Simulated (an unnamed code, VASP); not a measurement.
**Cross-check of SnS (SnS monolayer) between VASP and the unnamed code**

Wanted: the spread between two codes on one cell, functional and k mesh.

Program: the unnamed code. Level of theory: plane waves, with VASP 6.6.1 beside it; band structure at PBE with D3(BJ), spin-orbit coupling. Results are calculated unless marked as measured.

**1. Set-up**

The cell holds 4 atoms: 2 Sn and 2 S. Cell: a = 4.346 Å, b = 4.068 Å, c = 22.000 Å, α = 90.0°, β = 90.0°, γ = 90.0°. Vacuum lies along c.

**2. The unnamed code: band structure, PBE with D3(BJ), spin-orbit coupling**

The unnamed code runs on its fully relativistic PAW (standard-fr) files.

The same path points are solved in both programs, so levels can be compared one by one.

input.yaml reads:

```yaml
crystal:
  lattice:
    - [4.3456146273, 0.0, 0.0]
    - [0.0, 4.0676482876, 0.0]
    - [0.0, 0.0, 22.0]
  atoms:
    - { symbol: Sn, position: [0.1064251893, 0.0, 0.5667176399] }
    - { symbol: Sn, position: [0.6064251893, 0.5, 0.4332823601] }
    - { symbol: S, position: [0.5135748107, 0.5, 0.5498537267] }
    - { symbol: S, position: [0.0135748107, 0.0, 0.4501462733] }
hamiltonian:
  xc: pbe
  pseudopotentials: { kind: paw_fr }
  dispersion: d3bj
magnetization:
  noncollinear: true
  spin_orbit: true
kpoints:
  mp_grid: { grid: [7, 8, 1] }
  band_path:
    path:
      - [0.0, 0.0, 0.0]
      - [-0.07692, 0.0, 0.0]
      - [-0.15385, 0.0, 0.0]
      - [-0.26923, 0.0, 0.0]
      - [-0.34615, 0.0, 0.0]
      - [-0.38462, 0.0, 0.0]
      - [-0.42308, 0.0, 0.0]
      - [-0.5, 0.0, 0.0]
      - [-0.5, -0.07692, 0.0]
      - [-0.5, -0.19231, 0.0]
      - [-0.5, -0.26923, 0.0]
      - [-0.5, -0.34615, 0.0]
      - [-0.5, -0.46154, 0.0]
      - [-0.5, -0.5, 0.0]
      - [-0.42308, -0.5, 0.0]
      - [-0.30769, -0.5, 0.0]
      - [-0.23077, -0.5, 0.0]
      - [-0.11538, -0.5, 0.0]
      - [-0.03846, -0.5, 0.0]
      - [0.0, -0.5, 0.0]
      - [0.0, -0.42308, 0.0]
      - [0.0, -0.38462, 0.0]
      - [0.0, -0.30769, 0.0]
      - [0.0, -0.23077, 0.0]
      - [0.0, -0.11538, 0.0]
      - [0.0, -0.03846, 0.0]
      - [-0.03846, -0.03846, 0.0]
      - [-0.11538, -0.11538, 0.0]
      - [-0.19231, -0.19231, 0.0]
      - [-0.30769, -0.30769, 0.0]
      - [-0.38462, -0.38462, 0.0]
      - [-0.5, -0.5, 0.0]
    npoints: 1
scf:
  occupations: { method: gaussian, width: 0.03 }
  n_extra_bands: 16
efield:
  axis: 3
  dipole_correction: true
  ramp_width: 0.04
output:
  forces: true
  eigenvalues: true
```

On the command line:

```console
$ dft run input.yaml --threads 4 --pin off --max-ram 9216MiB --backend cpu --events-out ev --progress --plain --runs-dir out
```

Numbers of over 12 decimals in the logs are rounded to 6 here.

The program printed:

```text
scf.n_extra_bands = 16 over 40 filled bands (N_el = 40.0): the run solves 56 bands
Engine: dft, x86_64-unknown-linux-gnu
Pseudopotentials: kind: paw_fr
Pseudopotential: Sn, paw_fr, valence charge 14, recommended cutoff 420 eV (normal), Sn.paw#standard-fr
Pseudopotential: S, paw_fr, valence charge 6, recommended cutoff 420 eV (normal), S.paw#standard-fr
Functional definition: PBE
  parameter kappa = 0.804
  parameter beta = 0.066725
  exchange = pbe_x(kappa = kappa, mu = beta*pi^2/3)
  correlation = pbe_c(beta = beta)
non-collinear run that drives no moment, with spin-orbit: no starting moment large enough to seed its density (crystal.atoms[].spin), no starting occupations that ask for one, no magnetisation constraint and no magnetic field, so the semilocal B_xc is pinned to zero
Crystal: 4 atoms, lattice volume = 388.882 Å³
Basis set: ecut = 420 eV, 7567 PW (Γ), exchange–correlation on 60×60×300 points (8 copies of the dense FFT grid, shifted against one another)
Bands: 56, of which v1, the nominal top of the filled ones, is band 40 counted from 1 (39 counted from 0)
Symmetry: 2 space group operations + 2 with time reversal
k-points: 20 of 56 (time reversal used)
Projection manifold: j_resolved (fully-relativistic pseudo-atomic orbitals)
Non-local potential: Sn, projectors of the file, l = 0: 2, l = 1: 4, l = 2: 4, l = 3: 4
Non-local potential: S, projectors of the file, l = 0: 2, l = 1: 4, l = 2: 4
PAW form: soft (Blöchl's): semilocal exchange-correlation on the pseudo side does not see the compensation charge
PAW one-centre angular grid: Sn, 590 points (default); XC on 64 Gauss nodes
PAW one-centre angular grid: S, 110 points (default); XC on 64 Gauss nodes
Initial density: superposition of atomic densities (neutral atoms: chi_scale 0, normalization atom)
Initial wavefunctions: pseudopotential atomic-orbital guess
Functional: x = pbe(κ = 0.804, μ = 0.219515), c = pbe(β = 0.066725)
SCF iter   1: F=—  HF=-13860.252285 eV  |F-HF|=—  |Δ(HF+E_count)|=         —  Δρ=1.93e-2  dr2=3.29e0  dr2_m=0.00e0 (ungated)  ethr=3.10e-3  |M|=0.00e0 ∫|m|=0.00e0 μB  |m|>n=0.0e0 m-floor=0.0e0 τ_xc=0.0e0  β_m=0.30  p=0.000 e·Å  D=4.96e-14 V/Å  ΔV_dip=-0.00 eV  dr2_dipole=4.01e-8  V_vac-E_F(+/−)=5.33/5.33 eV  ⟨swp⟩=8.4  Hψ=5824  notcnv=0  defer=62
efield: sawtooth ramp at fractional position 0.9800 (placed from the atoms, in the widest stretch of the axis that holds none; the zero of the levels goes with the place), width 0.0400; the density the first Hamiltonian is built on has a dipole p = 0.000 e·Å; the dipole correction subtracts the counter field D = 4.96e-14 V/Å, which shifts the + side's vacuum level by -0.00 eV against the − side's; the planar-averaged density in the ramp window peaks in size at 8.6e-9 e/Å³
preconditioner: auto → Resta (q_TF=auto, 1.868 Å⁻¹)  ε∞=1.5  [insulator: Δε(μ)=2.083 eV  Ē_g=17.045 eV  σ=0.030 eV  W_gap=1.00  n_scr=44 (ndim 8)  ℏωp=11.9 eV  f_vac=0.667  D(μ)=0.00/eV (n_scr^D=0)  ε∞_Penn≈1.5  vacuum switching on, ρ_ref=2.1e-2 e/Å³]
spin=Noncollinear: Resta preconditioning applied to the charge; magnetization (m_x, m_y, m_z) channels mix plain (no charge-response kernel on spin).
SCF iter   2: F=—  HF=-13859.432148 eV  |F-HF|=—  |Δ(HF+E_count)|=   8.20e-1  Δρ=9.07e-3  dr2=4.22e-1  dr2_m=0.00e0 (ungated)  ethr=3.10e-3  |M|=0.00e0 ∫|m|=0.00e0 μB  |m|>n=0.0e0 m-floor=0.0e0 τ_xc=0.0e0  β_m=0.37  p=-0.000 e·Å  D=-4.08e-5 V/Å  ΔV_dip=0.00 eV  dr2_dipole=8.65e-8  V_vac-E_F(+/−)=4.54/4.54 eV  ⟨swp⟩=3.1  Hψ=1835  notcnv=0  defer=192
SCF iter   3: F=—  HF=-13859.359093 eV  |F-HF|=—  |Δ(HF+E_count)|=   7.31e-2  Δρ=4.68e-3  dr2=6.24e-2  dr2_m=0.00e0 (ungated)  ethr=1.05e-3  |M|=0.00e0 ∫|m|=0.00e0 μB  |m|>n=0.0e0 m-floor=0.0e0 τ_xc=0.0e0  β_m=0.55  p=0.000 e·Å  D=6.62e-5 V/Å  ΔV_dip=-0.00 eV  dr2_dipole=2.73e-7  V_vac-E_F(+/−)=4.19/4.19 eV  ⟨swp⟩=2.2  Hψ=1330  notcnv=0  defer=192
SCF iter   4: F=—  HF=-13859.361813 eV  |F-HF|=—  |Δ(HF+E_count)|=   2.72e-3  Δρ=1.04e-3  dr2=5.20e-3  dr2_m=0.00e0 (ungated)  ethr=1.56e-4  |M|=0.00e0 ∫|m|=0.00e0 μB  |m|>n=0.0e0 m-floor=0.0e0 τ_xc=0.0e0  β_m=0.54  p=-0.001 e·Å  D=-3.56e-4 V/Å  ΔV_dip=0.01 eV  dr2_dipole=8.54e-6  V_vac-E_F(+/−)=3.96/3.95 eV  ⟨swp⟩=2.9  Hψ=1631  notcnv=0  defer=194
SCF iter   5: F=—  HF=-13859.362040 eV  |F-HF|=—  |Δ(HF+E_count)|=   2.26e-4  Δρ=2.27e-4  dr2=2.74e-4  dr2_m=0.00e0 (ungated)  ethr=1.30e-5  |M|=0.00e0 ∫|m|=0.00e0 μB  |m|>n=0.0e0 m-floor=0.0e0 τ_xc=0.0e0  β_m=0.60  p=0.001 e·Å  D=6.60e-4 V/Å  ΔV_dip=-0.01 eV  dr2_dipole=3.15e-5  V_vac-E_F(+/−)=3.93/3.94 eV  ⟨swp⟩=3.0  Hψ=1863  notcnv=0  defer=194
SCF iter   6: F=—  HF=-13859.362232 eV  |F-HF|=—  |Δ(HF+E_count)|=   1.92e-4  Δρ=1.51e-4  dr2=8.25e-4  dr2_m=0.00e0 (ungated)  ethr=6.86e-7  |M|=0.00e0 ∫|m|=0.00e0 μB  |m|>n=0.0e0 m-floor=0.0e0 τ_xc=0.0e0  β_m=0.60  p=-0.004 e·Å  D=-1.81e-3 V/Å  ΔV_dip=0.04 eV  dr2_dipole=2.30e-4  V_vac-E_F(+/−)=3.95/3.91 eV  ⟨swp⟩=2.0  Hψ=1726  notcnv=0  defer=194
SCF iter   7: F=—  HF=-13859.362117 eV  |F-HF|=—  |Δ(HF+E_count)|=   1.15e-4  Δρ=4.70e-5  dr2=1.66e-5  dr2_m=0.00e0 (ungated)  ethr=6.86e-7  |M|=0.00e0 ∫|m|=0.00e0 μB  |m|>n=0.0e0 m-floor=0.0e0 τ_xc=0.0e0  β_m=0.66  p=0.000 e·Å  D=1.75e-4 V/Å  ΔV_dip=-0.00 eV  dr2_dipole=2.13e-6  V_vac-E_F(+/−)=3.92/3.93 eV  ⟨swp⟩=2.0  Hψ=1144  notcnv=0  defer=194
SCF iter   8: F=—  HF=-13859.362134 eV  |F-HF|=—  |Δ(HF+E_count)|=   1.68e-5  Δρ=1.48e-5  dr2=9.96e-7  dr2_m=0.00e0 (ungated)  ethr=4.15e-8  |M|=0.00e0 ∫|m|=0.00e0 μB  |m|>n=0.0e0 m-floor=0.0e0 τ_xc=0.0e0  β_m=0.65  p=0.000 e·Å  D=4.42e-6 V/Å  ΔV_dip=-0.00 eV  dr2_dipole=1.68e-9  V_vac-E_F(+/−)=3.93/3.93 eV  ⟨swp⟩=3.0  Hψ=1872  notcnv=0  defer=194
SCF iter   9: F=-13859.362134 eV  HF=-13859.362134 eV  |F-HF|=1.33e-8  |Δ(HF+E_count)|=   3.38e-7  Δρ=2.86e-6  dr2=4.35e-8  dr2_m=0.00e0 (ungated)  ethr=2.50e-10  |M|=0.00e0 ∫|m|=0.00e0 μB  |m|>n=0.0e0 m-floor=0.0e0 τ_xc=0.0e0  p=-0.000 e·Å  D=-5.81e-7 V/Å  ΔV_dip=0.00 eV  dr2_dipole=1.34e-10  V_vac-E_F(+/−)=3.93/3.93 eV  ⟨swp⟩=19.1  Hψ=8009  notcnv=0
SCF 1 converged in 9 iterations: F = -13859.362134 eV  dr2 = 4.35e-8
  greatest PAW one-centre occupation: 0.992 electrons in one spin orbital (limit 2), on the Sn atom at site 1 (counted from 0), in its partial waves of l = 2
NSCF: frozen V_eff on 32 k-points
efield: sawtooth ramp at fractional position 0.9800 (kept from the solve that this one continues, or follows in the run), width 0.0400; the density the first Hamiltonian is built on has a dipole p = -0.000 e·Å; the dipole correction subtracts the counter field D = -5.81e-7 V/Å, which shifts the + side's vacuum level by +0.00 eV against the − side's; the planar-averaged density in the ramp window peaks in size at 2.3e-8 e/Å³
SCF converged after 9 iterations
Magnetization: |M| = 0.0000 μB,  M = (+0.0000, +0.0000, +0.0000) μB
Absolute magnetization: 0.0000 μB (∫|m|)
  site 0: m = (+0.0000, +0.0000, +0.0000) μB, |m| = 0.0000 μB  (R = 1.07 Å)
  site 1: m = (+0.0000, +0.0000, +0.0000) μB, |m| = 0.0000 μB  (R = 1.07 Å)
  site 2: m = (+0.0000, +0.0000, +0.0000) μB, |m| = 0.0000 μB  (R = 1.07 Å)
  site 3: m = (+0.0000, +0.0000, +0.0000) μB, |m| = 0.0000 μB  (R = 1.07 Å)
Free energy (F): -13859.362134 eV
Harris-Foulkes:  -13859.362134 eV  (|F-HF|=1.33e-8)
Internal energy: -13859.362134 eV  (E = F + TS)
E sigma→0 (E₀):  -13859.362134 eV
Fermi energy:    -0.796206 eV
Dipole field:    D = -0.000012 V/Å  (p = -0.000025 e·Å, saw-weighted, corrected)
Work function:   Φ+ = 3.9286 eV   Φ− = 3.9284 eV
Levels:          The Fermi level and band energies are counted from a zero that moves with the ramp; work functions are not
--- Per-component energies (eV) ---
  E_band       = -577.093847
  E_kinetic    = 582.166762
  E_local      = -20167.281490  (includes V_loc(G=0)·N_el)
  E_nonlocal   = -8.059048
  E_hartree    = 10046.542910
  E_xc         = -959.777256
  E_vxc        = -366.038230  (∫ρ·V_xc dr)
  E_paw        = -9471.782829  (= ΣΔE_a)
  E_vpaw       = -710.959058  (= ΣTr[D̂ρ^β])
  E_aug_tail   = 0.000002  (compensation charges beyond the density's cutoff)
  E_efield     = 0.000000  (sawtooth field / dipole correction)
  E_vefield    = 0.000000  (∫n·V_field dr)
  E_ewald      = 6119.723341
  E_disp       = -0.894527  (pairwise vdW)
  E_smearing   = -0.000000  (= −TS)
  E_closure    = 0.000000  (closes the sum)
  Σ components = -13859.362134   (vs F -13859.362134, Δ=0.00e0)
--- Forces (eV/Å), atoms counted from 1 ---
  atom   1  Sn     0.01607791     0.00000000    -0.00759135
  atom   2  Sn     0.01608155     0.00000000     0.00756457
  atom   3  S     -0.01608637     0.00000000    -0.03159720
  atom   4  S     -0.01608549     0.00000000     0.03163126
  max |Σ_I F_I| component: 1.24e-5 eV/Å
--- Band table (eV; the first three rows and the last of 20) ---
  k-point 0: bands = [... 36 lower, -3.0532, -3.0532, -1.6023, -1.6023, 0.1643, 0.1643, 1.7765, 1.7765, ... 12 higher]
  k-point 1: bands = [... 36 lower, -2.8864, -2.7726, -1.7008, -1.6966, 0.2931, 0.2997, 1.7832, 1.9978, ... 12 higher]
  k-point 2: bands = [... 36 lower, -2.3872, -2.2858, -1.9807, -1.9631, 0.5961, 0.6311, 0.8576, 0.9150, ... 12 higher]
  k-point 19: bands = [... 36 lower, -2.9145, -2.9087, -2.8680, -2.8587, 1.7861, 1.9068, 1.9272, 1.9878, ... 12 higher]
```

Elapsed: 47 s, on 4 threads of AMD EPYC 7B13 (Zen 3), shared host; peak memory 2.2 GiB; 3 min of CPU time.

(Part 1 of 2 ends here.)

[Lines on the potential files, build, host, timing and source positions are cut from VASP's logs without a mark.]

[Logs are printed without paths, hosts, clocks, repeated set-up lines and the standing remarks that a program may print on its own settings, such as how far it seeks lower states.]

[Hosts, paths, dates, database ids (printed as entryN), source tags and the programs' standing remarks are cut or masked in the printed files.]
